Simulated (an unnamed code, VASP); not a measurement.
# Ni (110) in two plane-wave programs, part 2 of 2

One calculation is typed for both programs; each brings its own data sets. How far apart do they land? Of the first pair: The structure shown is the start of the unnamed-code relaxation below; VASP solves that cell, so the two are compared at the walk's first step.

VASP 6.6.1 and the unnamed code.

So far: The starting structure; the unnamed code: relaxation, RPBE.

## 3. VASP: single point, RPBE, start cell, pair 1

Level of this step: RPBE, spin-polarised from a ferromagnetic start; plane waves and PAW (Ni) (VASP).

The same cell, functional, mesh and smearing now go to VASP, with its own data sets.

Lines of VASP's logs that name or quote its potential files are left out.

The input, INCAR:

```
SYSTEM = Ni
PREC = Accurate
ENCUT = 520
EDIFF = 1E-06
NELM = 200
ISMEAR = -1
SIGMA = 0.1
LREAL = .FALSE.
ALGO = Normal
GGA = RP
NBANDS = 36
ISPIN = 2
MAGMOM = 0.82 0.7 0.74 0.7 0.82
LASPH = .TRUE.
LMAXMIX = 4
LORBIT = 11
LWAVE = .FALSE.
LCHARG = .FALSE.
ISIF = 2
LDIPOL = .TRUE.
IDIPOL = 3
DIPOL = 0.5 0.5 0.5
LVHAR = .TRUE.
GGA_COMPAT = .FALSE.
NELMDL = -8
KPAR = 2
```

The input, POSCAR:

```
Ni
1.0
    3.5200000000      0.0000000000      0.0000000000
    0.0000000000      2.4890158698      0.0000000000
    0.0000000000      0.0000000000     22.9780317396
Ni
5
Direct
    0.0000000000      0.0000000000      0.3916784563
    0.5000000000      0.5000000000      0.4458392310
    0.0000000000      0.0000000000      0.5000000057
    0.5000000000      0.5000000000      0.5541607804
    0.0000000000      0.0000000000      0.6083215551
```

The input, KPOINTS:

```
Automatic mesh
0
Gamma
9 12 1
0 0 0
```

Potentials, in the order of the species: Ni (PBE family, release 64).

Run with:

```
mpirun -np 2 vasp_std
```

Numbers of over 12 decimals in the logs are rounded to 6 here.

What it wrote:

```text
[banner, memory and clock lines left out]
running    2 mpi-ranks, on    1 nodes
 distrk:  each k-point on    1 cores,    2 groups
 distr:  one band on    1 cores,    1 groups

 POSCAR found type information on POSCAR Ni
 POSCAR found :  1 types and       5 ions
|                                                                             |
|               ----> ADVICE to this user running VASP <----                  |
|                                                                             |
|     You enforced a specific xc type in the INCAR file but a different       |
|     [... a line on the potential file left out ...]
|     I HOPE YOU KNOW WHAT YOU ARE DOING!                                     |
|                                                                             |

 LDA part: xc-table for (Slater+PW92), standard interpolation
 POSCAR, INCAR and KPOINTS ok, starting setup
 FFT: planning ... GRIDC
 FFT: planning ... GRID_SOFT
 FFT: planning ... GRID
 WAVECAR not read
 entering main loop
       N       E                     dE             d eps       ncg     rms          rms(c)
DAV:   1     0.332655621715E+03    0.33266E+03   -0.21241E+04  5040   0.136E+03
DAV:   2    -0.652655103413E+01   -0.33918E+03   -0.32164E+03  5096   0.304E+02
DAV:   3    -0.263938280898E+02   -0.19867E+02   -0.19045E+02  5580   0.106E+02
DAV:   4    -0.266930217626E+02   -0.29919E+00   -0.29871E+00  5872   0.143E+01
DAV:   5    -0.266994522359E+02   -0.64305E-02   -0.64303E-02  7312   0.131E+00
DAV:   6    -0.266995627924E+02   -0.11056E-03   -0.11056E-03  6160   0.155E-01
DAV:   7    -0.266995675269E+02   -0.47345E-05   -0.47345E-05  7152   0.281E-02
DAV:   8    -0.266995676828E+02   -0.15591E-06   -0.15586E-06  4316   0.429E-03    0.193E+01
DAV:   9    -0.284084598518E+02   -0.17089E+01   -0.43296E+01  5708   0.112E+02    0.330E+01
DAV:  10    -0.266170146537E+02    0.17914E+01   -0.37071E+01  5672   0.120E+02    0.220E+01
DAV:  11    -0.230579541993E+02    0.35591E+01   -0.66548E+00  6840   0.481E+01    0.122E+01
DAV:  12    -0.237665971558E+02   -0.70864E+00   -0.92695E+00  5668   0.668E+01    0.159E+01
DAV:  13    -0.228534049751E+02    0.91319E+00   -0.34167E+00  6760   0.320E+01    0.109E+01
DAV:  14    -0.227059878951E+02    0.14742E+00   -0.20848E+00  5732   0.249E+01    0.739E+00
[...]
DAV:  31    -0.226659182558E+02   -0.16393E-04   -0.13240E-07  3456   0.246E-03    0.164E-03
DAV:  32    -0.226659269437E+02   -0.86879E-05   -0.67288E-08  3524   0.201E-03    0.160E-03
DAV:  33    -0.226659372289E+02   -0.10285E-04   -0.10073E-07  3604   0.379E-03    0.651E-04
DAV:  34    -0.226659443261E+02   -0.70972E-05   -0.14123E-07  3532   0.115E-03    0.472E-04
DAV:  35    -0.226659492654E+02   -0.49393E-05   -0.12748E-07  3576   0.139E-03    0.616E-04
DAV:  36    -0.226659510881E+02   -0.18227E-05   -0.29827E-08  3516   0.766E-04    0.465E-04
DAV:  37    -0.226659523279E+02   -0.12398E-05   -0.15667E-08  3432   0.503E-04    0.421E-04
DAV:  38    -0.226659530658E+02   -0.73788E-06   -0.13511E-08  3432   0.514E-04
   1 F= -.22665953E+02 E0= -.22508381E+02  d E =-.315144E+00  mag=     3.5347
```

From OUTCAR (step 3):

```text
ion  position               nearest neighbor table
   1  0.000  0.000  0.392-   2 2.49   2 2.49   2 2.49   2 2.49   3 2.49
   2  0.500  0.500  0.446-   1 2.49   3 2.49   1 2.49   3 2.49   1 2.49   3 2.49   1 2.49   3 2.49
                             4 2.49
   3  0.000  0.000  0.500-   4 2.49   4 2.49   4 2.49   4 2.49   2 2.49   2 2.49   2 2.49   2 2.49
                             5 2.49   1 2.49
   4  0.500  0.500  0.554-   3 2.49   3 2.49   3 2.49   3 2.49   5 2.49   5 2.49   5 2.49   5 2.49
                             2 2.49
   5  0.000  0.000  0.608-   4 2.49   4 2.49   4 2.49   4 2.49   3 2.49

  LATTYP: Found a simple orthorhombic cell.
 ALAT       =     2.4890158698
 B/A-ratio  =     1.4142135624
 C/A-ratio  =     9.2317738984

 Subroutine GETGRP returns: Found  8 space group operations
 (whereof  8 operations were pure point group operations)

The static configuration has the point symmetry D_2h.

 Found     35 irreducible k-points:

   k-points           NKPTS =     35   k-points in BZ     NKDIM =     35   number of bands    NBANDS=     36

   dimension x,y,z NGX =    28 NGY =   20 NGZ =  180
   dimension x,y,z NGXF=    56 NGYF=   40 NGZF=  360

   ENCUT  =  520.0 eV  38.22 Ry    6.18 a.u.   6.54  4.63 42.72*2*pi/ulx,y,z

   NELECT =      50.0000    total number of electrons

 k-points in reciprocal lattice and weights: Automatic mesh
   0.00000000  0.00000000  0.00000000       0.009
   0.11111111  0.00000000  0.00000000       0.019
   0.22222222  0.00000000  0.00000000       0.019
   0.33333333  0.00000000  0.00000000       0.019
   0.44444444  0.00000000  0.00000000       0.019
   0.00000000  0.08333333  0.00000000       0.019
   0.11111111  0.08333333  0.00000000       0.037
   0.22222222  0.08333333  0.00000000       0.037
   0.33333333  0.08333333  0.00000000       0.037
[...]
0.33333333  0.50000000  0.00000000       0.019
   0.44444444  0.50000000  0.00000000       0.019

 dipolmoment           0.000000      0.000000     -0.000002 electrons x Angstroem

 average (electrostatic) potential at core
       1 -91.7410       2 -92.0234       3 -92.1234       4 -92.0234       5 -91.7410

 E-fermi :  -0.5284

 spin component 1
 k-point     1 :       0.0000    0.0000    0.0000
  band No.  band energies     occupation
    ...
     24      -1.3546      0.99974
     25      -1.2943      0.99953
     26      -1.1989      0.99878
     27      -1.1812      0.99854
     28      -1.0724      0.99568
     29       0.6418      0.00001
     30       2.7934      0.00000
     31       3.2714      0.00000
     32       3.7193      0.00000
     33       3.9214      0.00000
    ...

 k-point     2 :       0.1111    0.0000    0.0000
  band No.  band energies     occupation
    ...
     24      -1.4099      0.99985
     25      -1.2909      0.99951
     26      -1.1742      0.99843
     27      -1.1556      0.99812
     28      -1.0948      0.99654
     29       0.7076      0.00000
     30       2.3595      0.00000
     31       2.9115      0.00000
     32       3.8559      0.00000
     33       4.0545      0.00000
    ...

 k-point     3 :       0.2222    0.0000    0.0000
  band No.  band energies     occupation
    ...
     24      -1.3802      0.99980
     25      -1.2804      0.99946
     26      -1.1354      0.99769
     27      -1.1164      0.99721
     28      -1.0899      0.99637
     29       0.7623      0.00000
     30       0.9054      0.00000
     31       2.9227      0.00000
     32       3.0885      0.00000
     33       4.2974      0.00000
    ...

 k-point     4 :       0.3333    0.0000    0.0000
  band No.  band energies     occupation
    ...
     25      -1.2616      0.99935
     26      -1.1447      0.99790
     27      -1.1104      0.99704
     28      -0.9025      0.97682
     29      -0.5887      0.64641
     30       0.8550      0.00000
     31       1.5456      0.00000
     32       2.5871      0.00000
     33       4.6440      0.00000
     34       4.9587      0.00000
    ...

 k-point     5 :       0.4444    0.0000    0.0000
  band No.  band energies     occupation
    ...
     24      -1.2982      0.99955
     25      -1.2402      0.99919
     26      -1.2222      0.99903
     27      -1.1510      0.99803
     28      -1.1180      0.99726
     29      -0.3871      0.19578
     30      -0.3786      0.18274
     31       1.4493      0.00000
     32       1.7363      0.00000
     33       5.4501      0.00000
    ...

 k-point     6 :       0.0000    0.0833    0.0000
  band No.  band energies     occupation
    ...
     24      -1.5022      0.99994
     25      -1.2365      0.99916
     26      -1.1819      0.99855
     27      -1.1567      0.99814
     28      -1.0920      0.99645
     29       0.8019      0.00000
     30       2.9582      0.00000
     31       3.6492      0.00000
     32       3.8864      0.00000
     33       4.0922      0.00000
    ...

  Total       -1.3054754     -0.5733296     -0.4504149     -0.0000000      0.0000000      0.0000000
  in kB      -10.3895351     -4.5628038     -3.5845961     -0.0000000      0.0000000      0.0000000
  external PRESSURE =      -6.1789783 kB  Pullay stress =       0.0000000 kB

  energy-cutoff  :      520.00
  volume of cell :      201.32
      direct lattice vectors                 reciprocal lattice vectors
     3.520000000  0.000000000  0.000000000     0.284090909  0.000000000  0.000000000
     0.000000000  2.489015870  0.000000000     0.000000000  0.401765217  0.000000000
     0.000000000  0.000000000 22.978031740     0.000000000  0.000000000  0.043519828

 POSITION                                       TOTAL-FORCE (eV/Angst)
 -----------------------------------------------------------------------------------
      0.00000      0.00000      9.00000         0.000000     -0.000000      0.396496
      1.76000      1.24451     10.24451         0.000000     -0.000000     -0.613261
      0.00000      0.00000     11.48902         0.000000     -0.000000     -0.000000
      1.76000      1.24451     12.73352         0.000000     -0.000000      0.613261
      0.00000      0.00000     13.97803         0.000000      0.000000     -0.396496
 -----------------------------------------------------------------------------------
    total drift:                                0.000000      0.000000     -0.000386

  FREE ENERGIE OF THE ION-ELECTRON SYSTEM (eV)
  ---------------------------------------------------
  free  energy   TOTEN  =       -22.6659530658 eV

  energy  without entropy=      -22.3508092347  energy(sigma->0) =      -22.50838115

 vacuum level on the upper side and lower side of the slab         3.800         3.801

 total charge
# of ion       s       p       d       tot
------------------------------------------
    1        0.460   0.291   8.315   9.067
    2        0.489   0.463   8.298   9.250
    3        0.493   0.489   8.307   9.289
    4        0.489   0.463   8.298   9.250
    5        0.460   0.291   8.315   9.067
--------------------------------------------------
tot          2.390   1.997  41.534  45.922

 magnetization (x)
# of ion       s       p       d       tot
------------------------------------------
    1        0.001  -0.016   0.800   0.785
    2       -0.007  -0.027   0.691   0.657
    3       -0.007  -0.026   0.727   0.694
    4       -0.007  -0.027   0.691   0.657
    5        0.001  -0.016   0.800   0.785
--------------------------------------------------
tot         -0.020  -0.110   3.709   3.578

[... 6 further parts left out ...]
```

## 4. Differences

Known differences besides the potentials themselves: VASP starts from the moments at which the unnamed code ended; the data sets hold 90 valence electrons in the unnamed code (on its default PAW (the set named soft_2) files) and 50 in VASP; the cutoff is 420 eV in the unnamed code and 520 eV in VASP; the unnamed code makes its cores anew for this functional, VASP keeps those of its PBE data sets. Total energies have different zeros and are not compared.

Forces (eV/Å; atoms numbered as in POSCAR):

| atom | unnamed code x, y, z | VASP x, y, z |
| --- | --- | --- |
| Ni1 | 0.000, 0.000, 0.412 | 0.000, 0.000, 0.396 |
| Ni2 | 0.000, 0.000, -0.622 | 0.000, 0.000, -0.613 |
| Ni3 | 0.000, 0.000, 0.000 | 0.000, 0.000, 0.000 |
| Ni4 | 0.000, 0.000, 0.622 | 0.000, 0.000, 0.613 |
| Ni5 | 0.000, 0.000, -0.412 | 0.000, 0.000, -0.396 |

The forces differ by 6.3 meV/Å r.m.s., which is 2.4 % of the r.m.s. force of 0.267 eV/Å (both taken over all components). Moments aren't recorded for both runs of this pair, so they may hold unlike magnetic states. Where the cell holds vacuum, a pressure given here is an average over it and none of the material.

## 5. The unnamed code: relaxation, RPBE

This run makes the geometry at which the two programs are then compared.

The structure compared here is the end of the unnamed-code relaxation.

This is the run of step 2 again, met here at its other cell.

## 6. VASP: single point, RPBE, relaxed atoms in a fixed cell, pair 2

The same cell, functional, mesh and smearing now go to VASP, with its own data sets.

INCAR: that of step 3 with these lines changed.

```diff
@@ -21,3 +21,3 @@
 IDIPOL = 3
-DIPOL = 0.5 0.5 0.5
+DIPOL = 0.5 0.5 0.501
 LVHAR = .TRUE.
```

The input, POSCAR:

```
Ni
1.0
    3.5200000000      0.0000000000      0.0000000000
    0.0000000000      2.4890158698      0.0000000000
    0.0000000000      0.0000000000     22.9780317396
Ni
5
Direct
    0.0000000000      0.0000000000      0.3916784563
    0.5000000000      0.5000000000      0.4458392281
    0.0000000000      0.0000000000      0.5002210037
    0.5000000000      0.5000000000      0.5576963883
    0.0000000000      0.0000000000      0.6068215502
```

KPOINTS is that of step 3.

Run with:

```
mpirun -np 2 vasp_std
```

What it wrote:

```text
[banner, memory and clock lines left out]
running    2 mpi-ranks, on    1 nodes
[...]
[... a notice as in an earlier step ...]

 LDA part: xc-table for (Slater+PW92), standard interpolation
 POSCAR, INCAR and KPOINTS ok, starting setup
[...]
entering main loop
       N       E                     dE             d eps       ncg     rms          rms(c)
DAV:   1     0.332780514258E+03    0.33278E+03   -0.21244E+04  5040   0.136E+03
DAV:   2    -0.661512454573E+01   -0.33940E+03   -0.32181E+03  5100   0.304E+02
DAV:   3    -0.264124395023E+02   -0.19797E+02   -0.18987E+02  5520   0.106E+02
DAV:   4    -0.267092458487E+02   -0.29681E+00   -0.29636E+00  5900   0.143E+01
[...]
DAV:  42    -0.226971094025E+02   -0.34808E-05   -0.10558E-07  3552   0.229E-03    0.993E-04
DAV:  43    -0.226971121313E+02   -0.27287E-05   -0.11235E-07  3508   0.160E-03    0.701E-04
DAV:  44    -0.226971130214E+02   -0.89010E-06   -0.17816E-08  3596   0.869E-04
   1 F= -.22697113E+02 E0= -.22542045E+02  d E =-.310137E+00  mag=     3.5292
```

Parts of OUTCAR (step 6):

```text
  Total       -1.0099708     -0.4524659     -0.5365862      0.0000000      0.0000000      0.0000000
  in kB       -8.0377823     -3.6009184     -4.2703837      0.0000000      0.0000000      0.0000000
  external PRESSURE =      -5.3030281 kB  Pullay stress =       0.0000000 kB

 POSITION                                       TOTAL-FORCE (eV/Angst)
 -----------------------------------------------------------------------------------
      0.00000      0.00000      9.00000         0.000000      0.000000      0.437248
      1.76000      1.24451     10.24451         0.000000      0.000000     -0.440385
      0.00000      0.00000     11.49409         0.000000      0.000000      0.002402
      1.76000      1.24451     12.81477         0.000000      0.000000     -0.004625
      0.00000      0.00000     13.94356         0.000000      0.000000      0.005360
 -----------------------------------------------------------------------------------
    total drift:                                0.000000      0.000000      0.000272

  FREE ENERGIE OF THE ION-ELECTRON SYSTEM (eV)
  ---------------------------------------------------
  free  energy   TOTEN  =       -22.6971130214 eV

  energy  without entropy=      -22.3869762468  energy(sigma->0) =      -22.54204463

 magnetization (x)
# of ion       s       p       d       tot
------------------------------------------
    1        0.000  -0.015   0.798   0.783
    2       -0.007  -0.027   0.694   0.660
    3       -0.007  -0.025   0.724   0.692
    4       -0.008  -0.026   0.687   0.654
    5       -0.000  -0.016   0.797   0.781
--------------------------------------------------
tot         -0.022  -0.109   3.700   3.570

[... 2 parts as in an earlier step ...]

[... 1 further part left out ...]
[key lines of the parts left out:]
E-fermi :  -0.5364
```

## 7. Side by side

What differs besides the data sets and the points named for the pairs above, as far as they apply: the data sets hold 90 valence electrons in the unnamed code (on its default PAW (the set named soft_2) files) and 50 in VASP; site moments are counted in spheres of each program's own size. Total energies have different zeros and are not compared.

The two programs side by side:

| quantity | unnamed code | VASP | difference |
| --- | --- | --- | --- |
| total moment (μB) | 3.61 | 3.53 | +0.08 |
| moment on Ni1 (μB) | 0.82 | 0.78 | +0.03 |
| moment on Ni5 (μB) | 0.82 | 0.78 | +0.04 |
| moment on Ni3 (μB) | 0.74 | 0.69 | +0.05 |
| moment on Ni2 (μB) | 0.70 | 0.66 | +0.04 |
| moment on Ni4 (μB) | 0.70 | 0.65 | +0.05 |
| work function, lower of the two faces (eV) | 4.32 | 4.31 | +0.01 |
| work function, higher of the two faces (eV) | 4.37 | 4.36 | +0.01 |

Forces (eV/Å; atoms numbered as in POSCAR):

| atom | unnamed code x, y, z | VASP x, y, z |
| --- | --- | --- |
| Ni1 | 0.000, 0.000, 0.454 | 0.000, 0.000, 0.437 |
| Ni2 | 0.000, 0.000, -0.447 | 0.000, 0.000, -0.440 |
| Ni3 | 0.000, 0.000, 0.001 | 0.000, 0.000, 0.002 |
| Ni4 | 0.000, 0.000, -0.002 | 0.000, 0.000, -0.005 |
| Ni5 | 0.000, 0.000, -0.006 | 0.000, 0.000, 0.005 |

The forces differ by 5.5 meV/Å r.m.s., which is 3.5 % of the r.m.s. force of 0.160 eV/Å (both taken over all components). Where the cell holds vacuum, a pressure given here is an average over it and none of the material.

## 8. Summary of results

| Quantity | Value |
| --- | --- |
| r.m.s. force difference (single point, RPBE, start cell, pair 1) | 2.4 % of the r.m.s. force |
| r.m.s. force difference (single point, RPBE, relaxed atoms in a fixed cell, pair 2) | 5.5 meV/Å |

What this shows: The r.m.s. force difference is 2.4 % of the r.m.s. force (single point, RPBE, start cell, pair 1), within the 3 % picked in this series as the mark of a large difference. The data sets hold unlike numbers of valence electrons (90 in the unnamed code and 50 in VASP), so part of the differences may come from the potentials. How closely two codes agree says nothing of how well the functional describes the real material.

[Lines on the potential files, build, host, timing and source positions are cut from VASP's logs without a mark.]

[Logs are printed without paths, hosts, clocks, repeated set-up lines and the standing remarks that a program may print on its own settings, such as how far it seeks lower states.]

[Hosts, paths, dates, database ids (printed as entryN), source tags and the programs' standing remarks are cut or masked in the printed files.]

[VASP runs that did not converge can be left out without a line of their own.]
